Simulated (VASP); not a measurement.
Computed with PBEsol GGA, VASP's PBE PAW potentials (set 64) (plane waves; VASP).

The input files of a VASP run:

INCAR:
```
ALGO = Normal
EDIFF = 1E-7
ENCUT = 520
GGA = PS
ISIF = 2
ISMEAR = 0
LASPH = .TRUE.
LCHARG = .FALSE.
LMAXMIX = 4
LREAL = .FALSE.
LWAVE = .FALSE.
NELM = 100
PREC = Accurate
SIGMA = 0.05
SYSTEM = ZnTe
```

### POSCAR
```
ZnTe
1
    0.0000000000     3.0661621936     3.0661621936
    3.0661621936     0.0000000000     3.0661621936
    3.0661621936     3.0661621936     0.0000000000
Zn Te
1 1
Direct
  0.0000000000   0.0000000000   0.0000000000
  0.2500000000   0.2500000000   0.2500000000
```

**KPOINTS**
```
Automatic mesh
0
Gamma
8 8 8
0 0 0
```

POTCAR, in this order: Zn Te (PBE.64 set). Program: vasp_std.

Unless said otherwise, spin-orbit coupling is left out, though it shifts the bands of the heavy elements here.

**Question.** Estimate the energy per atom (σ→0), pressure, band gap (on the k-mesh).

**Answer.** 
| Property | Result |
|---|---|
| energy per atom (σ→0) | -2.954 eV/atom |
| band gap (on the k-mesh) | 1.09 eV |
| pressure | -1.40 GPa |

**OSZICAR**
```
...
DAV:   7    -0.591064708621E+01    0.12004E-01   -0.12550E-01   844   0.432E+00    0.155E+00
DAV:   8    -0.590834126583E+01    0.23058E-02   -0.45980E-03   957   0.724E-01    0.377E-01
DAV:   9    -0.590823207908E+01    0.10919E-03   -0.81166E-04   901   0.442E-01    0.124E-01
DAV:  10    -0.590823813498E+01   -0.60559E-05   -0.11821E-04   879   0.122E-01    0.876E-02
DAV:  11    -0.590826046706E+01   -0.22332E-04   -0.37927E-05   802   0.397E-02    0.136E-02
DAV:  12    -0.590826180757E+01   -0.13405E-05   -0.48068E-06   953   0.328E-02    0.170E-02
DAV:  13    -0.590826177241E+01    0.35163E-07   -0.86334E-07   839   0.101E-02
   1 F= -.59082618E+01 E0= -.59082618E+01  d E =-.957365E-12
```

The compound is ZnTe in the zinc blende structure. This cell is one point of a volume scan, at 1.03 of the reference volume.
